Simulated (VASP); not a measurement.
Consider the following.

```
AuCu
1.0
    2.73747     0.00000     0.00000
    0.00000     2.86075     0.00000
    0.00000     0.00000     3.60873
Cu Au
1 1
Direct
  0.00000   0.00000   0.00000
  0.51289   0.50000   0.50000
```

These are PBE GGA, VASP's PBE PAW potentials (set 64) (plane waves; VASP) values and carry that method's errors. Numerical set-up: 400 eV cut-off, 12×11×9 Γ-centred mesh, first-order Methfessel-Paxton smearing of 0.10 eV, potentials Cu Au.

Question: Give the force on each atom (eV/Å).

Answer: 
| atom | Fx | Fy | Fz |
|---|---|---|---|
| Cu1 | 0.140 | 0.000 | 0.000 |
| Au2 | -0.140 | 0.000 | 0.000 |

Question: Give the stress tensor in GPa (positive for a compressed cell).

Answer: 
```
11.68   0.00   0.00
 0.00   8.72   0.00
 0.00   0.00   8.95
```
The pressure is its mean diagonal, 9.79 GPa.

The compound is CuAu in the L1_0 structure. The cell was not relaxed at this level, atoms are displaced from their ideal sites.
